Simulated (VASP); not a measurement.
Computed with PBE GGA, VASP's PBE PAW potentials (set 64) (plane waves; VASP 6.6.1).

VASP ran on this input.

**POSCAR**
```
IrO2
1.0
  4.4967557719   0.0000000000   0.0000000000
  0.0000000000   4.4967557719   0.0000000000
  0.0000000000   0.0000000000   3.1544932534
Ir O
2 4
Cartesian
  0.0000000000   0.0000000000   0.0000000000
  2.2483778860   2.2483778860   1.5772466267
  1.3863380108   1.3863380108   0.0000000000
  3.6347158968   0.8620398751   1.5772466267
  0.8620398751   3.6347158968   1.5772466267
  3.1104177611   3.1104177611   0.0000000000
```

**INCAR**
```
# general
SYSTEM   =  IrO2
PREC     =  Accurate
ENCUT    =  520
LREAL    =  .False.   # projection in real space or not
LASPH    =  .True.   # aspherical one-centre terms

# electronic loop
EDIFF    =  1E-7
NELM     =  100   # most electronic steps
ALGO     =  Normal   # blocked Davidson
LMAXMIX  =  6

# smearing
ISMEAR   =  1
SIGMA    =  0.1   # width (eV)

# functional
GGA      =  PE   # PBE

# ions
IBRION   =  2   # conjugate gradients
NSW      =  30
ISIF     =  4
EDIFFG   =  -0.01   # ionic stop

# output
LWAVE    =  .False.
LCHARG   =  .False.
```

File KPOINTS:
```
Regular mesh
0
gamma
 7 7 10
0 0 0
```

POTCAR, in this order: Ir O (PBE.64 set). Program: vasp_std.

Output of the run:

OSZICAR:
```
       N       E                     dE             d eps       ncg     rms          rms(c)
DAV:   1     0.482537952731E+03    0.48254E+03   -0.21545E+04  3000   0.167E+03
DAV:   2     0.115911956466E+02   -0.47095E+03   -0.46157E+03  3072   0.482E+02
DAV:   3    -0.477961956343E+02   -0.59387E+02   -0.57872E+02  4433   0.164E+02
DAV:   4    -0.500642427965E+02   -0.22680E+01   -0.22326E+01  3736   0.314E+01
DAV:   5    -0.501267807707E+02   -0.62538E-01   -0.62474E-01  3984   0.556E+00    0.509E+01
DAV:   6    -0.429644868194E+02    0.71623E+01   -0.51248E+01  4533   0.634E+01    0.232E+01
DAV:   7    -0.423221061108E+02    0.64238E+00   -0.61437E+00  4561   0.295E+01    0.153E+01
DAV:   8    -0.422110593581E+02    0.11105E+00   -0.58183E-01  4697   0.850E+00    0.812E-01
DAV:   9    -0.422079604613E+02    0.30989E-02   -0.30159E-02  3622   0.131E+00    0.401E-01
DAV:  10    -0.422065033453E+02    0.14571E-02   -0.59958E-03  4139   0.941E-01    0.141E-01
DAV:  11    -0.422064649021E+02    0.38443E-04   -0.11177E-03  3640   0.248E-01    0.590E-02
DAV:  12    -0.422064607982E+02    0.41039E-05   -0.94081E-05  4390   0.114E-01    0.199E-02
DAV:  13    -0.422064626165E+02   -0.18183E-05   -0.12236E-05  3501   0.261E-02    0.384E-03
DAV:  14    -0.422064624911E+02    0.12544E-06   -0.64396E-07  3883   0.798E-03    0.104E-03
DAV:  15    -0.422064624513E+02    0.39744E-07   -0.19376E-08  2001   0.132E-03
   1 F= -.42206462E+02 E0= -.42206661E+02  d E =-.422065E+02
       N       E                     dE             d eps       ncg     rms          rms(c)
DAV:   1    -0.422165635726E+02   -0.10101E-01   -0.10091E+00  3004   0.785E+00    0.907E-01
DAV:   2    -0.422107802138E+02    0.57834E-02   -0.30316E-02  4047   0.160E+00    0.541E-01
DAV:   3    -0.422075023349E+02    0.32779E-02   -0.54709E-03  4011   0.601E-01    0.147E-01
DAV:   4    -0.422074558180E+02    0.46517E-04   -0.97424E-04  3653   0.241E-01    0.444E-02
DAV:   5    -0.422074510409E+02    0.47771E-05   -0.51019E-05  4012   0.695E-02    0.161E-02
DAV:   6    -0.422074509794E+02    0.61519E-07   -0.60710E-06  3937   0.203E-02    0.566E-03
DAV:   7    -0.422074512435E+02   -0.26412E-06   -0.42328E-07  3087   0.530E-03    0.246E-03
DAV:   8    -0.422074513409E+02   -0.97405E-07   -0.65907E-08  1839   0.213E-03
   2 F= -.42207451E+02 E0= -.42207446E+02  d E =-.988890E-03
       N       E                     dE             d eps       ncg     rms          rms(c)
DAV:   1    -0.422104165807E+02   -0.29653E-02   -0.18614E-01  3002   0.337E+00    0.389E-01
DAV:   2    -0.422093652423E+02    0.10513E-02   -0.55848E-03  4052   0.693E-01    0.232E-01
DAV:   3    -0.422087654218E+02    0.59982E-03   -0.99307E-04  3989   0.255E-01    0.643E-02
DAV:   4    -0.422087548565E+02    0.10565E-04   -0.17913E-04  3722   0.105E-01    0.199E-02
DAV:   5    -0.422087536903E+02    0.11662E-05   -0.98407E-06  3988   0.316E-02    0.748E-03
DAV:   6    -0.422087536458E+02    0.44583E-07   -0.11391E-06  3750   0.866E-03    0.250E-03
DAV:   7    -0.422087536945E+02   -0.48730E-07   -0.83664E-08  1763   0.261E-03
   3 F= -.42208754E+02 E0= -.42208836E+02  d E =-.229124E-02
       N       E                     dE             d eps       ncg     rms          rms(c)
DAV:   1    -0.422095633004E+02   -0.80965E-03   -0.32983E-01  3002   0.448E+00    0.225E-01
DAV:   2    -0.422096993020E+02   -0.13600E-03   -0.67510E-03  3965   0.740E-01    0.141E-01
DAV:   3    -0.422095709998E+02    0.12830E-03   -0.17616E-04  3932   0.102E-01    0.740E-02
DAV:   4    -0.422095417593E+02    0.29241E-04   -0.51998E-05  3887   0.553E-02    0.164E-02
DAV:   5    -0.422095419813E+02   -0.22196E-06   -0.39944E-06  3854   0.181E-02    0.447E-03
DAV:   6    -0.422095420188E+02   -0.37504E-07   -0.10916E-07  1842   0.272E-03
   4 F= -.42209542E+02 E0= -.42209630E+02  d E =-.788324E-03
```

File OUTCAR:
```
------------------------ aborting loop because EDIFF is reached ----------------------------------------
  FORCE on cell =-STRESS in cart. coord.  units (eV):
  Direction    XX          YY          ZZ          XY          YZ          ZX
  --------------------------------------------------------------------------------------
  Total        3.4261301      3.4261301      3.4241937     -0.0000000      0.0000000      0.0000000
  in kB       86.0570043     86.0570043     86.0083674     -0.0000000      0.0000000      0.0000000
  external PRESSURE =      86.0407920 kB  Pullay stress =       0.0000000 kB
  volume of cell :       63.79
      direct lattice vectors                 reciprocal lattice vectors
     4.484801298 -0.000000000  0.000000000     0.222975319  0.000000000  0.000000000
    -0.000000000  4.484801298  0.000000000     0.000000000  0.222975319  0.000000000
     0.000000000  0.000000000  3.171332603     0.000000000  0.000000000  0.315324857
  FREE ENERGIE OF THE ION-ELECTRON SYSTEM (eV)
  ---------------------------------------------------
  free  energy   TOTEN  =       -42.2095420188 eV

  energy  without entropy=      -42.2098048949  energy(sigma->0) =      -42.20962964

 reached required accuracy - stopping structural energy minimisation
```
(Selected blocks of OUTCAR.)

### CONTCAR
```
IrO2
   1.00000000000000
     4.4848012976666816   -0.0000000000000000    0.0000000000000000
    -0.0000000000000000    4.4848012976666816    0.0000000000000000
     0.0000000000000000    0.0000000000000000    3.1713326026678397
  Ir              O
     2     4
Direct
     0.0000000000000000    0.0000000000000000    1.0000000000000000
     0.5000000000000000    0.5000000000000000    0.5000000000000000
     0.3087623182610566    0.3087623182610566    0.0000000000000000
     0.8087623182610567    0.1912376817389433    0.5000000000000000
     0.1912376817389433    0.8087623182610567    0.5000000000000000
     0.6912376817389433    0.6912376817389433    1.0000000000000000
```

The compound is IrO2 in the rutile structure. This cell is one point of a volume scan, at 0.97 of the reference volume. Symmetry was kept, so distortions that lower it aren't found.
